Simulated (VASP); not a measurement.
SnPbSe2 (space group R-3m): computed properties

These are LDA (Ceperley-Alder, Perdew-Zunger), VASP's LDA PAW potentials (set 64) (plane waves; VASP) values and carry that method's errors.

| Item | Value |
|---|---|
| space group | R-3m (166) |
| cell | a = 4.217 Å, b = 4.217 Å, c = 20.671 Å, α = 90.00°, β = 90.00°, γ = 120.00° |
| volume per atom | 26.53 Å³/atom |
| band gap (over mesh and band path) | 0.07 eV |
| smallest direct gap (over mesh and band path) | 0.07 eV |
| band-edge character | direct, L-Γ at 0.91 to L-Γ at 0.91 |
| density | 7.57 g/cm³ |

```cif
data_Pb3Se6Sn3
_chemical_formula_sum 'Sn3 Pb3 Se6'
_space_group_name_H-M_alt 'R-3m :H'
_space_group_IT_number 166
_space_group_name_Hall '-R 3 2"'
_cell_length_a 4.21716
_cell_length_b 4.21716
_cell_length_c 20.67051
_cell_angle_alpha 90.000
_cell_angle_beta 90.000
_cell_angle_gamma 120.000
loop_
_atom_site_label
_atom_site_type_symbol
_atom_site_symmetry_multiplicity
_atom_site_Wyckoff_symbol
_atom_site_fract_x
_atom_site_fract_y
_atom_site_fract_z
_atom_site_occupancy
Sn1 Sn 3 b 0.00000 0.00000 0.50000 1
Pb1 Pb 3 a 0.00000 0.00000 0.00000 1
Se1 Se 6 c 0.00000 0.00000 0.24740 1
```
(The calculation used a cell of 4 atoms; values per cell refer to that cell.)

Unless said otherwise, spin-orbit coupling is left out, though it shifts the bands of the heavy elements here.

The structure comes from a computed database's SnPbSe2 entry (R-3m); how it stands against other phases isn't given here. It was relaxed first, which changed the volume by -7 %. Symmetry was kept, so distortions that lower it aren't found.
